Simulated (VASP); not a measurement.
An input for Quantum ESPRESSO's pw.x (written as the equivalent of a VASP run, and not itself run):

```
&CONTROL
  calculation = 'scf'
  pseudo_dir = './pseudo'
  outdir = './out'
  tprnfor = .true.
  tstress = .true.
/
&SYSTEM
  ibrav = 0
  nat = 2
  ntyp = 1
  ecutwfc = 72
  occupations = 'smearing'
  smearing = 'methfessel-paxton'
  degauss = 0.00735
  input_dft = 'pbe'
  vdw_corr = 'grimme-d3'
  dftd3_version = 3
  dftd3_threebody = .false.
/
&ELECTRONS
  conv_thr = 7.3e-09
  electron_maxstep = 100
/
ATOMIC_SPECIES
  Sn 118.710 Sn.upf
CELL_PARAMETERS angstrom
     0.0000000    3.3717698    3.3717698
     3.3717698    0.0000000    3.3717698
     3.3717698    3.3717698    0.0000000
ATOMIC_POSITIONS crystal
  Sn   0.0000000  0.0000000  0.0000000
  Sn   0.2500000  0.2500000  0.2500000
K_POINTS automatic
  10 10 10 0 0 0
```

**Question.** Translate this input to VASP (INCAR, KPOINTS, POSCAR, choice of POTCAR).

**Answer.** This is not unique; one that fits is 
INCAR:
```
SYSTEM = Sn
PREC = Accurate; ENCUT = 520; LREAL = .FALSE.
LASPH = .TRUE.
EDIFF = 1E-7; NELM = 100; ALGO = Normal
LMAXMIX = 4
ISMEAR = 1; SIGMA = 0.1
GGA = PE; IVDW = 11
ISIF = 2
LWAVE = .FALSE.; LCHARG = .FALSE.
```

### KPOINTS
```
Automatic mesh
0
Gamma
10 10 10
0 0 0
```

File POSCAR:
```
Sn
1.0
  0.0000000000   3.3717697525   3.3717697525
  3.3717697525   0.0000000000   3.3717697525
  3.3717697525   3.3717697525   0.0000000000
Sn
2
Direct
  0.0000000000   0.0000000000   0.0000000000
  0.2500000000   0.2500000000   0.2500000000
```

POTCAR, in this order: Sn_d (PBE.64 set). Program: vasp_std.

What does not carry over: the potentials are each code's own (VASP's PAW set, PseudoDojo norm-conserving files in pw.x), so ENCUT and ecutwfc are chosen apart and not converted; conv_thr bounds pw.x's estimated SCF error, while EDIFF bounds the energy change between steps.

The compound is Sn in the diamond structure, grey tin, stable below 13 °C. This cell is one point of a volume scan, at 1.06 of the reference volume.
